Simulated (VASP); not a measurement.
```
CELL_PARAMETERS angstrom
      0.00000     3.39694     3.27833
      3.38823     0.00000     3.27833
      3.38823     3.39694     0.00000
ATOMIC_POSITIONS crystal
  Sr 0.00000 0.00000 0.00000
  Te 0.49602 0.50398 0.50398
```

The base run (VASP): PBE GGA, plane waves, VASP's PBE PAW potentials (set 64). Run with 400 eV cut-off, 6×6×6 Γ-centred mesh, Gaussian smearing of 0.050 eV, potentials Sr_sv Te.

The base run took about 10 core-seconds. Costs are core time on shared hosts, one run each; read them as rough ratios.

Pressures at a finite cut-off, here 400 eV, hold a Pulay part, which this task's highest cut-off puts under 0.2 GPa.

```json
[
 {"setting": "IVDW = 11", "cost over the base run": "within a factor of 2", "electronic steps": "12", "pressure (GPa)": "-0.55"},
 {"setting": "base run", "cost over the base run": "reference", "electronic steps": "12", "pressure (GPa)": "0.34"},
 {"setting": "GGA = RP", "cost over the base run": "within a factor of 2", "electronic steps": "13", "pressure (GPa)": "1.71"},
 {"setting": "IVDW = 12", "cost over the base run": "within a factor of 2", "electronic steps": "12", "pressure (GPa)": "-1.15"},
 {"setting": "GGA = 91", "cost over the base run": "within a factor of 2", "electronic steps": "12", "pressure (GPa)": "0.26"},
 {"setting": "AGGAC = 0.0, GGA = BO, LUSE_VDW = .TRUE., PARAM1 = 0.1833333333, PARAM2 = 0.22", "cost over the base run": "about 4 times", "electronic steps": "12", "pressure (GPa)": "-0.32"},
 {"setting": "GGA removed, LMIXTAU = .TRUE., METAGGA = TPSS", "cost over the base run": "(withheld)", "electronic steps": "(withheld)", "pressure (GPa)": "(withheld)"}
]
```

Some entries are withheld; supply them.

- GGA removed, LMIXTAU = .TRUE., METAGGA = TPSS, cost over the base run: about 7 times
- GGA removed, LMIXTAU = .TRUE., METAGGA = TPSS, electronic steps: 22
- GGA removed, LMIXTAU = .TRUE., METAGGA = TPSS, pressure (GPa): 0.24

Left out are runs that failed, have no time on record or changed the cell.

The compound is SrTe in the rock salt structure. The cell was not relaxed at this level, it is distorted from the ideal structure.
